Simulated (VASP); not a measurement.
# NiAuS2 (I-42d) in VASP: settings compared

The runs below take NiAuS2 through single point, with PBE, PBE+U.

All numbers are computed with VASP 6.6.1; they aren't measurements. Logs are shortened: lines on timing, memory, paths and dates and some standing lists are left out, and cuts for length are marked.

## Step 1: The crystal as given

The structure is tetragonal, space group I-42d (No. 122). The conventional cell has a = 5.567 Å, b = 5.567 Å, c = 9.961 Å, α = 90.00°, β = 90.00°, γ = 90.00°. Au (site symmetry -4) has 4 S at 2.52 Å as nearest neighbours. Ni (site symmetry -4) has 4 S at 2.16 Å as nearest neighbours. Around S (site symmetry 2) lie 2 Ni at 2.16 Å.

The cell was built by a generator and needn't be a form met in nature.

## Step 2: Single point, PBE

Contents of INCAR:

```
SYSTEM = NiAuS2
ALGO = Normal ; EDIFF = 1E-6
ENCUT = 520 ; GGA = PE
ISIF = 2 ; ISMEAR = -1
LASPH = .True. ; LCHARG = .True.
LELF = .True. ; LREAL = .False.
LVHAR = .True. ; LWAVE = .False.
NBANDS = 43 ; NELM = 100
PREC = Accurate ; SIGMA = 0.0926
```

Contents of KPOINTS:

```
k-points
0
Gamma
  4 4 4
  0 0 0
```

Contents of POSCAR:

```
NiAuS2
1.0
    0.0000000000      5.5670841300      0.0000000000
    5.5670841300      0.0000000000      0.0000000000
    2.7835420700      2.7835420700     -4.9802860800
Au Ni S
2 2 4
Direct
    0.0000000000      0.0000000000      0.0000000000
    0.7500000000      0.2500000000      0.5000000000
    0.5000000000      0.5000000000      0.0000000000
    0.2500000000      0.7500000000      0.5000000000
    0.3750000000      0.4290000000      0.7500000000
    0.5710000000      0.1250000000      0.2500000000
    0.8750000000      0.8210000000      0.7500000000
    0.1790000000      0.6250000000      0.2500000000
```

Potentials or basis: VASP PAW PBE potentials, release 64 (Au, Ni, S).

Run with:

```console
> cat potpaw_PBE.64/Au/POTCAR potpaw_PBE.64/Ni/POTCAR potpaw_PBE.64/S/POTCAR > POTCAR
> mpirun -np 1 vasp_std > vasp.out
```

OUTCAR:

```text
SYSTEM = NiAuS2
   EDIFF = 1E-6
   ENCUT = 520
   GGA = PE
   ISIF = 2
   ISMEAR = -1
   LASPH = .True.
   LREAL = .False.
   NELM = 100
   PREC = Accurate

 ion  position               nearest neighbor table
   1  0.000  0.000  0.000-   5 2.52   6 2.52   8 2.52   7 2.52
   2  0.750  0.250  0.500-   8 2.52   7 2.52   5 2.52   6 2.52
   3  0.500  0.500  0.000-   7 2.16   6 2.16   8 2.16   5 2.16
   4  0.250  0.750  0.500-   6 2.16   7 2.16   5 2.16   8 2.16
   5  0.375  0.429  0.750-   4 2.16   3 2.16   1 2.52   2 2.52
   6  0.571  0.125  0.250-   4 2.16   3 2.16   1 2.52   2 2.52
   7  0.875  0.821  0.750-   3 2.16   4 2.16   2 2.52   1 2.52
   8  0.179  0.625  0.250-   3 2.16   4 2.16   2 2.52   1 2.52

  LATTYP: Found a body centered tetragonal cell.
 ALAT       =     5.5670841300
 C/A-ratio  =     1.7891901626

  Lattice vectors:

 A1 = (  -2.7835420700,   2.7835420600,   4.9802860800)
 A2 = (   2.7835420600,  -2.7835420700,   4.9802860800)
 A3 = (   2.7835420700,   2.7835420700,  -4.9802860800)

Analysis of symmetry for initial positions (statically):
=====================================================================
 Subroutine PRICEL returns:
 Original cell was already a primitive cell.

 Routine SETGRP: Setting up the symmetry group for a
 body centered tetragonal supercell.

 Subroutine GETGRP returns: Found  8 space group operations
 (whereof  4 operations were pure point group operations)
 out of a pool of 16 trial point group operations.

The static configuration has the point symmetry S_4 .
 The point group associated with its full space group is D_2d.

Analysis of symmetry for dynamics (positions and initial velocities):
=====================================================================
 Subroutine PRICEL returns:
 Original cell was already a primitive cell.

 Routine SETGRP: Setting up the symmetry group for a
 body centered tetragonal supercell.

 Subroutine GETGRP returns: Found  8 space group operations
 (whereof  4 operations were pure point group operations)
 out of a pool of 16 trial point group operations.

The dynamic configuration has the point symmetry S_4 .
 The point group associated with its full space group is D_2d.

 Subroutine INISYM returns: Found  8 space group operations
 (whereof  4 operations are pure point group operations),
 and found     1 'primitive' translations

----------------------------------------------------------------------------------------

                                     Primitive cell

  volume of cell :     154.3511

  direct lattice vectors                    reciprocal lattice vectors
     0.000000000  5.567084130  0.000000000     0.000000000  0.179627248  0.100395839
     5.567084130  0.000000000  0.000000000     0.179627248  0.000000000  0.100395839
     2.783542070  2.783542070 -4.980286080     0.000000000  0.000000000 -0.200791678

  length of vectors
     5.567084130  5.567084130  6.348185753     0.205779670  0.205779670  0.200791678

  position of ions in fractional coordinates (direct lattice)
     0.000000000  0.000000000  0.000000000
     0.750000000  0.250000000  0.500000000
     0.500000000  0.500000000  0.000000000
     0.250000000  0.750000000  0.500000000
     0.375000000  0.429000000  0.750000000
     0.571000000  0.125000000  0.250000000
     0.875000000  0.821000000  0.750000000
     0.179000000  0.625000000  0.250000000

  ion indices of the primitive-cell ions
   primitive index   ion index
                 1           1
                 2           2
                 3           3
                 4           4
                 5           5
                 6           6
                 7           7
                 8           8

----------------------------------------------------------------------------------------

 KPOINTS: k-points

Automatic generation of k-mesh.
 Grid dimensions read from file:
 generate k-points for:    4    4    4

 Generating k-lattice:

  Cartesian coordinates                     Fractional coordinates (reciprocal lattice)
     0.000000000  0.044906812  0.025098960     0.250000000  0.000000000  0.000000000
     0.044906812  0.000000000  0.025098960     0.000000000  0.250000000  0.000000000
     0.000000000  0.000000000 -0.050197920     0.000000000  0.000000000  0.250000000

  Length of vectors
     0.051444918  0.051444918  0.050197920

  Shift w.r.t. Gamma in fractional coordinates (k-lattice)
     0.000000000  0.000000000  0.000000000

 Subroutine IBZKPT returns following result:
 ===========================================

 Found     13 irreducible k-points:

 Following reciprocal coordinates:
            Coordinates               Weight
  0.000000  0.000000  0.000000      1.000000
  0.250000  0.000000  0.000000      8.000000
  0.500000  0.000000  0.000000      4.000000
  0.250000  0.250000  0.000000      8.000000
  0.500000  0.250000  0.000000     16.000000
 -0.250000  0.250000  0.000000      4.000000
  0.500000  0.500000  0.000000      2.000000
  0.000000  0.000000  0.250000      2.000000
  0.500000  0.000000  0.250000      4.000000
 -0.250000  0.000000  0.250000      8.000000
  0.500000  0.500000  0.250000      2.000000
 -0.250000 -0.250000  0.250000      4.000000
  0.000000  0.000000  0.500000      1.000000
   k-points           NKPTS =     13   k-points in BZ     NKDIM =     13   number of bands    NBANDS=     43
   number of dos      NEDOS =    301   number of ions     NIONS =      8
   total plane-waves  NPLWV =  84672
   dimension x,y,z NGX =    42 NGY =   42 NGZ =   48
   dimension x,y,z NGXF=    84 NGYF=   84 NGZF=   96
   ions per type =               2   2   4
   NGX,Y,Z   is equivalent  to a cutoff of  12.54, 12.54, 12.57 a.u.
   NGXF,Y,Z  is equivalent  to a cutoff of  25.08, 25.08, 25.14 a.u.
 SYSTEM =  NiAuS2
   PREC   = accura    normal or accurate (medium, high low for compatibility)
   ISTART =      0    job   : 0-new  1-cont  2-samecut
   ICHARG =      2    charge: 1-file 2-atom 10-const
   ISPIN  =      1    spin polarized calculation?
   LNONCOLLINEAR =      F non collinear calculations
   LSORBIT =      F    spin-orbit coupling
   LASPH  =      T    aspherical Exc in radial PAW
   ENCUT  =  520.0 eV  38.22 Ry    6.18 a.u.  10.35 10.35 11.80*2*pi/ulx,y,z
   NELM   =    100;   NELMIN=  2; NELMDL= -5     # of ELM steps
   EDIFF  = 0.1E-05   stopping-criterion for ELM
[... 8 lines left out ...]
   TEBEG  =    0.0;   TEEND  =   0.0 temperature during run
   PSTRESS=    0.0 pullay stress
   NELECT =      66.0000    total number of electrons
   NUPDOWN=      -1.0000    fix difference up-down
   EMIN   =  10.00;   EMAX   =-10.00  energy-range for DOS
   EFERMI =   0.00;   METHOD = LEGACY
   ISMEAR =    -1;   SIGMA  =   0.09  broadening in eV -4-tet -1-fermi 0-gaus
   EFERMI_NEDOS =   21; number of points for ismear=-14 and -15
   IALGO  =     38    algorithm
   IMIX   =      4    mixing-type and parameters
     AMIX     =   0.40;   BMIX     =  1.00
     AMIX_MAG =   1.60;   BMIX_MAG =  1.00
  volume/ion in A,a.u.               =      19.29       130.20
  Fermi-wavevector in a.u.,A,eV,Ry     =   1.233350  2.330693 20.696518  1.521151
  Thomas-Fermi vector in A             =   2.368083
   LORBIT       =      0    0 simple, 1 ext, 2 COOP (PROOUT), +10 PAW based schemes
   GGA     = PE    functional components
   LHFCALC =     F    Hartree Fock is set to
   AEXX    =    0.0000 exact exchange contribution
   IVDW    =     0    specifies the selected vdW correction
   LEPSILON=     F    determine dielectric tensor
   LRPA    =     F    only Hartree local field effects (RPA)
 non-spin polarized calculation
  energy-cutoff  :      520.00
  volume of cell :      154.35
 maximum number of plane-waves:      4198
 NGX is ok and might be reduce to    42
   NGX = 21   NGY = 21   NGZ = 23

 number of electron      65.9999994 magnetization

 Free energy of the ion-electron system (eV)
  ---------------------------------------------------
  ext. energy  EPLUGINS =         0.00000000
  ---------------------------------------------------
  free energy    TOTEN  =       -34.54241655 eV

  energy without entropy =      -34.34589239  energy(sigma->0) =      -34.44415447

 E-fermi :   5.2034     XC(G=0): -10.2300

 val. band max:        5.1841110528   @ k =   0.5000   0.2500   0.0000
 cond. band min:       5.2805009150   @ k =   0.0000   0.0000   0.5000
 fundamental gap:      0.0963898622
 Fermi energy:         5.2033555744

 k-point     1 :       0.0000    0.0000    0.0000
  band No.  band energies     occupation
      1      -8.9606      2.00000
      2      -7.7151      2.00000
      3      -7.7151      2.00000
      4      -7.6710      2.00000
      5      -0.7661      2.00000
      6      -0.3320      2.00000
[... 35 lines left out ...]
     42      12.4096      0.00000
     43      12.5654      0.00000

 k-point     2 :       0.2500    0.0000    0.0000
  band No.  band energies     occupation
      1      -8.7791      2.00000
      2      -7.8521      2.00000
      3      -7.7639      2.00000
      4      -7.7155      2.00000
      5      -0.6435      2.00000
      6      -0.4501      2.00000
[... 35 lines left out ...]
     42      11.8652      0.00000
     43      12.1882      0.00000

 k-point     3 :       0.5000    0.0000    0.0000
  band No.  band energies     occupation
      1      -8.4468      2.00000
      2      -8.1565      2.00000
      3      -7.7935      2.00000
      4      -7.7656      2.00000
      5      -0.5184      2.00000
      6      -0.4994      2.00000
[... 35 lines left out ...]
     42      11.6767      0.00000
     43      11.9830      0.00000

 k-point     4 :       0.2500    0.2500    0.0000
  band No.  band energies     occupation
      1      -8.5569      2.00000
      2      -7.9467      2.00000
      3      -7.8483      2.00000
      4      -7.7943      2.00000
      5      -0.6390      2.00000
      6      -0.5724      2.00000
[... 357 lines left out ...]
     42      12.2314      0.00000
     43      12.4135      0.00000

 k-point    12 :      -0.2500   -0.2500    0.2500
  band No.  band energies     occupation
      1      -8.2348      2.00000
      2      -8.2348      2.00000
      3      -7.8508      2.00000
      4      -7.8508      2.00000
      5      -0.6914      2.00000
      6      -0.6914      2.00000
[... 35 lines left out ...]
     42      11.4156      0.00000
     43      12.4349      0.00000

 k-point    13 :       0.0000    0.0000    0.5000
  band No.  band energies     occupation
      1      -8.3509      2.00000
      2      -8.3509      2.00000
      3      -7.7218      2.00000
      4      -7.7218      2.00000
      5      -0.9918      2.00000
      6      -0.9918      2.00000
[... 35 lines left out ...]
     42      10.1873      0.00000
     43      11.9212      0.00000

------------------------ aborting loop because EDIFF is reached ----------------------------------------

  FORCE on cell =-STRESS in cart. coord.  units (eV):
  Direction    XX          YY          ZZ          XY          YZ          ZX
  --------------------------------------------------------------------------------------
  -------------------------------------------------------------------------------------
  Total       -1.3681777     -1.3681777     -0.4895118      0.0000000      0.0000000      0.0000000
  in kB      -14.2017948    -14.2017948     -5.0811718      0.0000000      0.0000000      0.0000000
  external PRESSURE =     -11.1615871 kB  Pullay stress =       0.0000000 kB

 VOLUME and BASIS-vectors are now :
 -----------------------------------------------------------------------------
  energy-cutoff  :      520.00
  volume of cell :      154.35
      direct lattice vectors                 reciprocal lattice vectors
     0.000000000  5.567084130  0.000000000     0.000000000  0.179627248  0.100395839
     5.567084130  0.000000000  0.000000000     0.179627248  0.000000000  0.100395839
     2.783542070  2.783542070 -4.980286080     0.000000000  0.000000000 -0.200791678

 POSITION                                       TOTAL-FORCE (eV/Angst)
 -----------------------------------------------------------------------------------
      0.00000      0.00000      0.00000         0.000000     -0.000000      0.000000
      2.78354      5.56708     -2.49014         0.000000     -0.000000      0.000000
      2.78354      2.78354      0.00000         0.000000     -0.000000      0.000000
      5.56708      2.78354     -2.49014         0.000000     -0.000000      0.000000
      4.47594      4.17531     -3.73521        -0.355571     -0.000000      0.000000
      1.39177      3.87469     -1.24507         0.000000      0.355571     -0.000000
      6.65823      6.95886     -3.73521         0.355571     -0.000000      0.000000
      4.17531      1.69239     -1.24507         0.000000     -0.355571      0.000000
 -----------------------------------------------------------------------------------
    total drift:                                0.000026      0.000026     -0.000017

  FREE ENERGIE OF THE ION-ELECTRON SYSTEM (eV)
  ---------------------------------------------------
  free  energy   TOTEN  =       -34.5424165450 eV

  energy  without entropy=      -34.3458923916  energy(sigma->0) =      -34.44415447
```

Run time: 1.7 min. Hardware: 1 thread of Intel Xeon Platinum 8488C (Sapphire Rapids), shared host; peak memory 0.31 GiB.

Results:

| Item | Value |
| --- | --- |
| Free energy | -34.5424 eV |
| Pressure | -1.1 GPa |
| Largest force | 0.356 eV/Å |
| Band gap on the k mesh | none (metal or under the smearing width) |

Forces on the atoms (eV/Å):
```
Au   0.000  0.000  0.000
Au   0.000  0.000  0.000
Ni   0.000  0.000  0.000
Ni   0.000  0.000  0.000
S   -0.356  0.000  0.000
S    0.000  0.356  0.000
S    0.356  0.000  0.000
S    0.000 -0.356  0.000
```

Stress tensor (GPa, compression positive):
```
-1.42  0.00  0.00
 0.00 -1.42  0.00
 0.00  0.00 -0.51
```

Levels at points of the mesh, in eV from the Fermi level:
| k point | band 30 | band 31 | band 32 | band 33 | band 34 | band 35 | band 36 | band 37 |
| --- | --- | --- | --- | --- | --- | --- | --- | --- |
| (0.00, 0.00, 0.00) | -1.41 | -1.41 | -0.84 | -0.55 | 1.48 | 1.48 | 1.55 | 1.60 |
| (0.50, 0.00, 0.00) | -0.96 | -0.81 | -0.46 | -0.23 | -0.17 | 0.52 | 0.71 | 3.63 |
| (0.50, 0.50, 0.00) | -0.78 | 0.11 | 0.11 | 0.19 | 0.19 | 0.47 | 0.47 | 2.81 |
| (0.00, 0.00, 0.50) | -1.19 | -0.11 | -0.11 | -0.06 | -0.06 | 0.08 | 0.08 | 3.62 |

Caveat: the run has no spin polarisation. With open d or f shells a metallic result of PBE can be an artefact of self-interaction; +U or a hybrid may open a gap.

## Step 3: Single point, PBE+U

Contents of INCAR:

```
SYSTEM = NiAuS2
  ALGO = Normal
  EDIFF = 1E-7
  ENCUT = 520
  GGA = PE
  ISIF = 2
  ISMEAR = -1
  LASPH = .True.
  LCHARG = .False.
  LDAU = .True.
  LDAUJ = 0 0 0
  LDAUL = 2 -1 -1
  LDAUPRINT = 1
  LDAUTYPE = 2
  LDAUU = 6 0 0
  LMAXMIX = 4
  LREAL = .False.
  LWAVE = .False.
  NBANDS = 43
  NELM = 150
  PREC = Accurate
  SIGMA = 0.0926
```

KPOINTS is that of step 2.

POSCAR is that of step 2.

Potentials or basis: VASP PAW PBE potentials, release 64 (Au, Ni, S).

Run with:

```console
> cat potpaw_PBE.64/Au/POTCAR potpaw_PBE.64/Ni/POTCAR potpaw_PBE.64/S/POTCAR > POTCAR
> mpirun -np 1 vasp_std > vasp.out
```

Run time: 1.7 min. Hardware: 1 thread of Intel Xeon Platinum 8488C (Sapphire Rapids), shared host; peak memory 0.31 GiB.

The run converged. Its results:

```yaml
Free_energy: -28.9752 eV
Pressure: -0.5 GPa
Largest_force: 0.104 eV/Å
Band_gap_on_the_k_mesh: none (metal or under the smearing width)
```

Forces in eV/Å, atoms in the order of the input:
```
Au   0.000  0.000  0.000
Au   0.000  0.000  0.000
Ni   0.000  0.000  0.000
Ni   0.000  0.000  0.000
S   -0.104  0.000  0.000
S    0.000  0.104  0.000
S    0.104  0.000  0.000
S    0.000 -0.104  0.000
```

Stress tensor (GPa, compression positive):
```
-0.74  0.00  0.00
 0.00 -0.74  0.00
 0.00  0.00 -0.16
```

Levels at points of the mesh, in eV from the Fermi level:
```
           k point  band 30  band 31  band 32  band 33  band 34  band 35  band 36  band 37
(0.00, 0.00, 0.00)    -1.44    -1.44    -0.97    -0.64     1.47     1.47     1.59     1.94
(0.50, 0.00, 0.00)    -1.00    -0.74    -0.48    -0.25    -0.12     0.52     0.74     4.03
(0.50, 0.50, 0.00)    -0.83     0.09     0.09     0.21     0.21     0.49     0.49     3.23
(0.00, 0.00, 0.50)    -1.26    -0.13    -0.13    -0.12    -0.12     0.08     0.08     3.99
```

Eigenvalues of the final occupation matrices:
| site | spin | trace | eigenvalues |
| --- | --- | --- | --- |
| site 1 d | 1 | 4.57 | 0.90 0.91 0.91 0.92 0.92 |
| site 1 d | 2 | 4.57 | 0.90 0.91 0.91 0.92 0.92 |
| site 2 d | 1 | 4.57 | 0.90 0.91 0.91 0.92 0.92 |
| site 2 d | 2 | 4.57 | 0.90 0.91 0.91 0.92 0.92 |

Caveat: the run has no spin polarisation; U without spin polarisation on a metal has little footing.

## Step 4: Single point, PBE

Contents of INCAR:

```
ALGO = Fast ; EDIFF = 1E-6
ENCUT = 520 ; GGA = PE
ISIF = 2 ; ISMEAR = -1
LASPH = True ; LCHARG = False
LREAL = False ; LWAVE = False
NBANDS = 43 ; NELM = 100
PREC = Accurate ; SIGMA = 0.05
```

Contents of KPOINTS:

```
k-points
0
Gamma
  4 4 4
```

POSCAR is that of step 3.

Run with:

```console
> cat potpaw_PBE.64/Au/POTCAR potpaw_PBE.64/Ni/POTCAR potpaw_PBE.64/S/POTCAR > POTCAR
> mpirun -np 1 vasp_std > vasp.out
```

Run time: 2 min. Hardware: 1 thread of Intel Xeon Platinum 8488C (Sapphire Rapids), shared host; peak memory 0.32 GiB.

It converged, with:

```yaml
Free_energy: -34.4727 eV
Pressure: -1.2 GPa
Largest_force: 0.340 eV/Å
Band_gap_on_the_k_mesh: none (metal or under the smearing width)
```

Forces on the atoms (eV/Å):
```
Au   0.000  0.000  0.000
Au   0.000  0.000  0.000
Ni   0.000  0.000  0.000
Ni   0.000  0.000  0.000
S   -0.340  0.000  0.000
S    0.000  0.340  0.000
S    0.340  0.000  0.000
S    0.000 -0.340  0.000
```

Stress tensor (GPa, compression positive):
```
-1.55  0.00  0.00
 0.00 -1.55  0.00
 0.00  0.00 -0.57
```

Levels at points of the mesh, in eV from the Fermi level:
```tsv
k point	band 29	band 30	band 31	band 32	band 33	band 34	band 35	band 36	band 37	band 38
(0.00, 0.00, 0.00)	-1.63	-1.43	-1.43	-0.84	-0.56	1.47	1.47	1.54	1.60	3.52
(0.50, 0.00, 0.00)	-1.14	-0.97	-0.81	-0.47	-0.24	-0.18	0.51	0.70	3.62	4.00
(0.50, 0.50, 0.00)	-0.79	-0.79	0.10	0.10	0.18	0.18	0.46	0.46	2.81	2.81
(0.00, 0.00, 0.50)	-1.19	-1.19	-0.12	-0.12	-0.06	-0.06	0.07	0.07	3.61	3.61
```

Caveat: the run has no spin polarisation.

## Step 5: The runs side by side

| level | U | smearing | gap on the mesh (eV) | pressure (GPa) | largest force (eV/Å) |
| --- | --- | --- | --- | --- | --- |
| PBE | - | fermi-dirac 0.0926 eV | none | -1.1 | 0.36 |
| PBE+U | Au d U = 6.0 eV | fermi-dirac 0.0926 eV | none | -0.5 | 0.10 |
| PBE | - | fermi-dirac 0.05 eV | none | -1.2 | 0.34 |

Alike in all rows: task single point; potentials or basis VASP PAW PBE potentials, release 64 (Au, Ni, S); no spin polarisation; cell as given; k mesh 4 × 4 × 4; cutoff (eV) 520.

Every run on the cell as given and a fine mesh finds a metal. The pressure there spans -1.2 GPa (PBE) to -0.5 GPa (PBE+U); a positive pressure means that this level wants a larger cell, a negative one a smaller.

Caveats: the run has no spin polarisation; U without spin polarisation on a metal has little footing (some runs).

Absolute energies hang on the potentials; compare differences alone.
